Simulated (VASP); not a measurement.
Given:

```xyz
3
Lattice="1.7121 -2.9654 0.0000 1.7121 2.9654 0.0000 0.0000 0.0000 6.1044" Properties=species:S:1:pos:R:3 pbc="T T T"
Ti     0.0000     0.0000     0.0000
S      1.7121     0.9885     1.4040
S      1.7121    -0.9885     4.7004
```

These are MS2 meta-GGA, VASP's PBE PAW potentials (set 64) (plane waves; VASP) values and carry that method's errors. Numerical set-up: 520 eV cut-off, 8×8×4 Γ-centred mesh, tetrahedra with Blöchl corrections, potentials Ti_sv S.

Give the energies of bands 7 to 15 at the high-symmetry points, in eV from the valence-band maximum.

```csv
band,Γ,M,K,A,L,H
7,-5.04,-5.25,-4.21,-4.15,-5.31,-4.30
8,-2.90,-3.93,-4.15,-2.89,-4.30,-4.30
9,-2.90,-2.84,-4.15,-2.89,-2.85,-4.01
10,-0.47,-2.78,-2.54,-2.04,-2.81,-2.83
11,0.00,-2.32,-2.54,-0.06,-1.55,-2.32
12,0.00,-1.56,-2.52,-0.06,-1.44,-2.32
13,0.76,0.49,1.46,0.76,0.31,1.48
14,0.76,1.82,2.04,0.76,1.81,1.87
15,1.34,2.23,2.04,1.79,2.21,1.87
```

The gap is indirect, 0.31 eV, from the valence maximum at Γ to the conduction minimum at L.

The compound is TiS2 in the 1T layered structure. It was relaxed first, which changed the volume by +8 %.
